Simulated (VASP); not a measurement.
A VASP calculation is set up with these files.

File KPOINTS:
```
Automatic mesh
0
Gamma
6 6 6
0 0 0
```

### INCAR
```
! general
SYSTEM =KNbO3
PREC   =Accurate
ENCUT  =400
LREAL  =F
LASPH  =T

! electronic loop
EDIFF  =1E-6
NELM   =100
ALGO   =Normal
LMAXMIX=4

! smearing
ISMEAR =-1
SIGMA  =0.02

! ions
ISIF   =2

! output
LWAVE  =F
LCHARG =F
```

### POSCAR
```
KNbO3
8.0432160
  0.5000000000   0.0000000000   0.0000000000
  0.0000000000   0.5000000000   0.0000000000
  0.0000000000   0.0000000000   0.5000000000
K Nb O
1 1 3
Cart
  0.0000000000   0.0000000000   0.0000000000
  0.2500000000   0.2500000000   0.2500000000
  0.2500000000   0.0000000000   0.2500000000
  0.0000000000   0.2500000000   0.2500000000
  0.2500000000   0.2500000000   0.0000000000
```

POTCAR, in this order: K_sv Nb_sv O (LDA.64 set). Program: vasp_std.

Question: Translate this LDA calculation to Quantum ESPRESSO's pw.x.

Answer: One equivalent input (not run):
```
&CONTROL
  calculation = 'scf'
  pseudo_dir = './pseudo'
  outdir = './out'
  tprnfor = .true.
  tstress = .true.
/
&SYSTEM
  ibrav = 0
  nat = 5
  ntyp = 3
  ecutwfc = 84
  occupations = 'smearing'
  smearing = 'fermi-dirac'
  degauss = 0.00147
  input_dft = 'pz'
/
&ELECTRONS
  conv_thr = 7.3e-08
  electron_maxstep = 100
/
ATOMIC_SPECIES
  K 39.098 K.upf
  Nb 92.906 Nb.upf
  O 15.999 O.upf
CELL_PARAMETERS angstrom
     4.0216080    0.0000000    0.0000000
     0.0000000    4.0216080    0.0000000
     0.0000000    0.0000000    4.0216080
ATOMIC_POSITIONS crystal
  K    0.0000000  0.0000000  0.0000000
  Nb   0.5000000  0.5000000  0.5000000
  O    0.5000000  0.0000000  0.5000000
  O    0.0000000  0.5000000  0.5000000
  O    0.5000000  0.5000000  0.0000000
K_POINTS automatic
  6 6 6 0 0 0
```
Limits of the translation: the potentials are each code's own (VASP's PAW set, PseudoDojo norm-conserving files in pw.x), so ENCUT and ecutwfc are chosen apart and not converted; conv_thr bounds pw.x's estimated SCF error, while EDIFF bounds the energy change between steps.

The structure is a typed KNbO3 crystal (Pm-3m). The cell was not relaxed at this level. The run is one of a series of settings (GGA removed, POTCAR K_sv Nb_sv O (LDA.64 set) against the base run), some of them coarse on purpose.
